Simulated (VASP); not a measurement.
The cell holds one SrO (rock salt) (100) slab, with vacuum along c, ions free to move until forces fall under 0.03 eV/Å, no reconstruction beyond this cell, dipole correction on. Ionisation potential and electron affinity count from the cell's own band edges, surface states included.

```
CELL_PARAMETERS angstrom
      3.68061     0.00000     0.00000
      0.00000     3.68061     0.00000
      0.00000     0.00000    25.54164
ATOMIC_POSITIONS crystal
  Sr 0.00000 0.50000 0.34825
  Sr 0.50000 0.00000 0.44885
  Sr 0.00000 0.50000 0.55115
  Sr 0.50000 0.00000 0.65175
  O  0.00000 0.50000 0.44754
  O  0.50000 0.00000 0.35055
  O  0.00000 0.50000 0.64945
  O  0.50000 0.00000 0.55246
```

Computed with PBE GGA, VASP's PBE PAW potentials (set 64) (plane waves; VASP). Settings: 450 eV cut-off, 6×6×1 Γ-centred mesh, Gaussian smearing of 0.050 eV, potentials Sr_sv O.

Slab and bulk use different k-meshes, so the surface energy is good to a few per cent at best.

The surface energy comes out as 0.50 J/m^2, the ionisation potential is 3.56 eV and the electron affinity comes out as 1.16 eV. The band gap (on the k-mesh) comes out as 2.40 eV.

The cell is a thin slab with vacuum, built from SrO (rock salt): (100) face.
